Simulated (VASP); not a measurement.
# Li3Au (Fm-3m) in VASP: further runs, part 2 of 2

VASP 6.6.1.

### Step 4. Single point, PBEsol

This run uses another cell than the first one, of 14.80 Å³/atom.

The input, INCAR:

```
SYSTEM = Li3Au
ALGO = Normal
EDIFF = 1E-6
ENCUT = 750
GGA = PS
GGA_COMPAT = .False.
ISIF = 2
ISMEAR = 0
LASPH = .True.
LCHARG = .False.
LREAL = .False.
LWAVE = .False.
NBANDS = 18
NELM = 120
PREC = Accurate
SIGMA = 0.05
```

The input, KPOINTS:

```
k-points
0
Gamma
  6 6 6
  0 0 0
```

The input, POSCAR:

```
Li3Au
1.0
    0.0000000000      3.0933623251      3.0933623251
    3.0933623251      0.0000000000      3.0933623251
    3.0933623251      3.0933623251      0.0000000000
Au Li
1 3
Direct
    0.0000000000      0.0000000000      0.0000000000
    0.5000000000      0.5000000000      0.5000000000
    0.2500000000      0.2500000000      0.2500000000
    0.7500000000      0.7500000000      0.7500000000
```

Potentials or basis: VASP PAW PBE potentials, release 64 (Au, Li_sv).

The run is started by

```bash
$ cat potpaw_PBE.64/Au/POTCAR potpaw_PBE.64/Li_sv/POTCAR > POTCAR
$ mpirun -np 1 vasp_std > vasp.out
```

OUTCAR:

```text
SYSTEM = Li3Au
   EDIFF = 1E-6
   ENCUT = 750
   GGA = PS
   ISIF = 2
   ISMEAR = 0
   LASPH = .True.
   LREAL = .False.
   NELM = 120
   PREC = Accurate

 ion  position               nearest neighbor table
   1  0.000  0.000  0.000-   4 2.68   4 2.68   4 2.68   3 2.68   4 2.68   3 2.68   3 2.68   3 2.68
                             2 3.09   2 3.09   2 3.09   2 3.09   2 3.09   2 3.09
   2  0.500  0.500  0.500-   1 3.09   1 3.09   1 3.09   1 3.09   1 3.09   1 3.09
   3  0.250  0.250  0.250-   1 2.68   1 2.68   1 2.68   1 2.68
   4  0.750  0.750  0.750-   1 2.68   1 2.68   1 2.68   1 2.68

  LATTYP: Found a face centered cubic cell.
 ALAT       =     6.1867246502

  Lattice vectors:

 A1 = (   0.0000000000,   3.0933623251,   3.0933623251)
 A2 = (   3.0933623251,   0.0000000000,   3.0933623251)
 A3 = (   3.0933623251,   3.0933623251,   0.0000000000)

Analysis of symmetry for initial positions (statically):
=====================================================================
 Subroutine PRICEL returns:
 Original cell was already a primitive cell.

 Routine SETGRP: Setting up the symmetry group for a
 face centered cubic supercell.

 Subroutine GETGRP returns: Found 48 space group operations
 (whereof 48 operations were pure point group operations)
 out of a pool of 48 trial point group operations.

The static configuration has the point symmetry O_h .

Analysis of symmetry for dynamics (positions and initial velocities):
=====================================================================
 Subroutine PRICEL returns:
 Original cell was already a primitive cell.

 Routine SETGRP: Setting up the symmetry group for a
 face centered cubic supercell.

 Subroutine GETGRP returns: Found 48 space group operations
 (whereof 48 operations were pure point group operations)
 out of a pool of 48 trial point group operations.

The dynamic configuration has the point symmetry O_h .

 Subroutine INISYM returns: Found 48 space group operations
 (whereof 48 operations are pure point group operations),
 and found     1 'primitive' translations

----------------------------------------------------------------------------------------

                                     Primitive cell

  volume of cell :      59.2001

  direct lattice vectors                    reciprocal lattice vectors
     0.000000000  3.093362325  3.093362325    -0.161636416  0.161636416  0.161636416
     3.093362325  0.000000000  3.093362325     0.161636416 -0.161636416  0.161636416
     3.093362325  3.093362325  0.000000000     0.161636416  0.161636416 -0.161636416

  length of vectors
     4.374674953  4.374674953  4.374674953     0.279962485  0.279962485  0.279962485

  position of ions in fractional coordinates (direct lattice)
     0.000000000  0.000000000  0.000000000
     0.500000000  0.500000000  0.500000000
     0.250000000  0.250000000  0.250000000
     0.750000000  0.750000000  0.750000000

  ion indices of the primitive-cell ions
   primitive index   ion index
                 1           1
                 2           2
                 3           3
                 4           4

----------------------------------------------------------------------------------------

 KPOINTS: k-points

Automatic generation of k-mesh.
 Grid dimensions read from file:
 generate k-points for:    6    6    6

 Generating k-lattice:

  Cartesian coordinates                     Fractional coordinates (reciprocal lattice)
    -0.026939403  0.026939403  0.026939403     0.166666667  0.000000000  0.000000000
     0.026939403 -0.026939403  0.026939403     0.000000000  0.166666667  0.000000000
     0.026939403  0.026939403 -0.026939403     0.000000000  0.000000000  0.166666667

  Length of vectors
     0.046660414  0.046660414  0.046660414

  Shift w.r.t. Gamma in fractional coordinates (k-lattice)
     0.000000000  0.000000000  0.000000000

 Subroutine IBZKPT returns following result:
 ===========================================

 Found     16 irreducible k-points:

 Following reciprocal coordinates:
            Coordinates               Weight
  0.000000  0.000000  0.000000      1.000000
  0.166667  0.000000  0.000000      8.000000
  0.333333  0.000000  0.000000      8.000000
  0.500000  0.000000  0.000000      4.000000
  0.166667  0.166667  0.000000      6.000000
  0.333333  0.166667  0.000000     24.000000
[... 8 lines left out ...]
 -0.333333  0.333333  0.166667     24.000000
 -0.333333  0.500000  0.166667     12.000000
   k-points           NKPTS =     16   k-points in BZ     NKDIM =     16   number of bands    NBANDS=     18
   number of dos      NEDOS =    301   number of ions     NIONS =      4
   total plane-waves  NPLWV =  64000
   dimension x,y,z NGX =    40 NGY =   40 NGZ =   40
   dimension x,y,z NGXF=    80 NGYF=   80 NGZF=   80
   ions per type =               1   3
   NGX,Y,Z   is equivalent  to a cutoff of  15.20, 15.20, 15.20 a.u.
   NGXF,Y,Z  is equivalent  to a cutoff of  30.40, 30.40, 30.40 a.u.
 SYSTEM =  Li3Au
   PREC   = accura    normal or accurate (medium, high low for compatibility)
   ISTART =      0    job   : 0-new  1-cont  2-samecut
   ICHARG =      2    charge: 1-file 2-atom 10-const
   ISPIN  =      1    spin polarized calculation?
   LNONCOLLINEAR =      F non collinear calculations
   LSORBIT =      F    spin-orbit coupling
   LASPH  =      T    aspherical Exc in radial PAW
   ENCUT  =  750.0 eV  55.12 Ry    7.42 a.u.   9.77  9.77  9.77*2*pi/ulx,y,z
   NELM   =    120;   NELMIN=  2; NELMDL= -5     # of ELM steps
   EDIFF  = 0.1E-05   stopping-criterion for ELM
   LREAL  =      F    real-space projection
   EDIFFG = 0.1E-04   stopping-criterion for IOM
   NSW    =      0    number of steps for IOM
   IBRION =     -1    ionic relax: 0-MD 1-quasi-New 2-CG
   NFREE  =      0    steps in history (QN), initial steepest desc. (CG)
   ISIF   =      2    stress and relaxation
   ISYM   =      2    0-nonsym 1-usesym 2-fastsym
   POTIM  = 0.5000    time-step for ionic-motion
   TEBEG  =    0.0;   TEEND  =   0.0 temperature during run
   PSTRESS=    0.0 pullay stress
   NELECT =      20.0000    total number of electrons
   NUPDOWN=      -1.0000    fix difference up-down
   EMIN   =  10.00;   EMAX   =-10.00  energy-range for DOS
   EFERMI =   0.00;   METHOD = LEGACY
   ISMEAR =     0;   SIGMA  =   0.05  broadening in eV -4-tet -1-fermi 0-gaus
   EFERMI_NEDOS =   21; number of points for ismear=-14 and -15
   IALGO  =     38    algorithm
   IMIX   =      4    mixing-type and parameters
     AMIX     =   0.40;   BMIX     =  1.00
     AMIX_MAG =   1.60;   BMIX_MAG =  1.00
  volume/ion in A,a.u.               =      14.80        99.88
  Fermi-wavevector in a.u.,A,eV,Ry     =   1.140190  2.154647 17.688038  1.300034
  Thomas-Fermi vector in A             =   2.276893
   LORBIT       =      0    0 simple, 1 ext, 2 COOP (PROOUT), +10 PAW based schemes
   GGA     = PS    functional components
   LHFCALC =     F    Hartree Fock is set to
   AEXX    =    0.0000 exact exchange contribution
   IVDW    =     0    specifies the selected vdW correction
   LEPSILON=     F    determine dielectric tensor
   LRPA    =     F    only Hartree local field effects (RPA)
 non-spin polarized calculation
 Gauss-broadening in eV      SIGMA  =   0.05
  energy-cutoff  :      750.00
  volume of cell :       59.20
 maximum number of plane-waves:      2788
   NGX = 19   NGY = 19   NGZ = 19

 number of electron      19.9999997 magnetization

 Free energy of the ion-electron system (eV)
  ---------------------------------------------------
  ext. energy  EPLUGINS =         0.00000000
  ---------------------------------------------------
  free energy    TOTEN  =       -11.26326018 eV

  energy without entropy =      -11.25707915  energy(sigma->0) =      -11.26016967

 E-fermi :   3.9846     XC(G=0):  -9.4050

 val. band max:        3.9367910146   @ k =  -0.3333   0.5000   0.1667
 cond. band min:       3.9891657111   @ k =   0.5000   0.3333   0.0000
 fundamental gap:      0.0523746965
 Fermi energy:         3.9845748469

 k-point     1 :       0.0000    0.0000    0.0000
  band No.  band energies     occupation
      1     -41.7537      2.00000
      2     -41.1882      2.00000
      3     -41.1714      2.00000
      4      -2.2657      2.00000
      5      -0.7353      2.00000
      6      -0.7353      2.00000
[... 313 lines left out ...]
      5      -0.6233      2.00000
      6      -0.3820      2.00000
[... 10 lines left out ...]
     17      14.9879      0.00000
     18      15.6233      0.00000

------------------------ aborting loop because EDIFF is reached ----------------------------------------

  FORCE on cell =-STRESS in cart. coord.  units (eV):
  Direction    XX          YY          ZZ          XY          YZ          ZX
  --------------------------------------------------------------------------------------
  -------------------------------------------------------------------------------------
  Total        0.1512814      0.1512814      0.1512814      0.0000000      0.0000000     -0.0000000
  in kB        4.0942448      4.0942448      4.0942448      0.0000000      0.0000000     -0.0000000
  external PRESSURE =       4.0942448 kB  Pullay stress =       0.0000000 kB

 VOLUME and BASIS-vectors are now :
 -----------------------------------------------------------------------------
  energy-cutoff  :      750.00
  volume of cell :       59.20
      direct lattice vectors                 reciprocal lattice vectors
     0.000000000  3.093362325  3.093362325    -0.161636416  0.161636416  0.161636416
     3.093362325  0.000000000  3.093362325     0.161636416 -0.161636416  0.161636416
     3.093362325  3.093362325  0.000000000     0.161636416  0.161636416 -0.161636416

 POSITION                                       TOTAL-FORCE (eV/Angst)
 -----------------------------------------------------------------------------------
      0.00000      0.00000      0.00000         0.000000      0.000000      0.000000
      3.09336      3.09336      3.09336         0.000000      0.000000      0.000000
      1.54668      1.54668      1.54668        -0.000000     -0.000000     -0.000000
      4.64004      4.64004      4.64004         0.000000     -0.000000     -0.000000
 -----------------------------------------------------------------------------------
    total drift:                               -0.000000      0.000000      0.000000

  FREE ENERGIE OF THE ION-ELECTRON SYSTEM (eV)
  ---------------------------------------------------
  free  energy   TOTEN  =       -11.2632601848 eV

  energy  without entropy=      -11.2570791494  energy(sigma->0) =      -11.26016967
```

stdout:

```text
POSCAR found type information on POSCAR AuLi
 POSCAR found :  2 types and       4 ions
 scaLAPACK will be used
 -----------------------------------------------------------------------------
|                                                                             |
|                                                                             |
|     You enforced a specific xc type in the INCAR file but a different       |
|     I HOPE YOU KNOW WHAT YOU ARE DOING!                                     |
|                                                                             |
 -----------------------------------------------------------------------------

 LDA part: xc-table for (Slater+PW92), standard interpolation
 POSCAR, INCAR and KPOINTS ok, starting setup
 FFT: planning ... GRIDC
 FFT: planning ... GRID_SOFT
 FFT: planning ... GRID
 WAVECAR not read
 entering main loop
```

Wall time 25 s (1 thread of Intel Xeon 8481C, shared host); peak memory 0.25 GiB.

What came out:

| Property | Result |
| --- | --- |
| Free energy | -11.2633 eV |
| Pressure | 0.4 GPa |
| Band gap on the k mesh | zero (bands 10 and 11 overlap by 4.67 eV) |

Caveat: the PAW data sets were made with another functional, which shifts forces and pressure a little; spin-orbit coupling is left out, which moves the levels of the heavy elements.

### Step 5. Summary

| cell | gap on the mesh (eV) | pressure (GPa) |
| --- | --- | --- |
| a = 4.419 Å, angles 60.0°, 4 atoms | none | -0.7 |
| a = 4.397 Å, angles 60.0°, 4 atoms | none | -0.2 |
| a = 4.375 Å, angles 60.0°, 4 atoms | none | 0.4 |

Alike in all rows: task single point; level PBEsol; potentials or basis VASP PAW PBE potentials, release 64 (Au, Li_sv); no spin polarisation; k mesh 6 × 6 × 6; cutoff (eV) 750; smearing gaussian 0.05 eV.

Caveats: the PAW data sets were made with another functional, which shifts forces and pressure a little; spin-orbit coupling is left out, which moves the levels of the heavy elements.

Total energies depend on the potentials used, so only differences within one code and one set of settings carry meaning.

The gap in the log of VASP goes by the Fermi energy; the results here count the filled bands.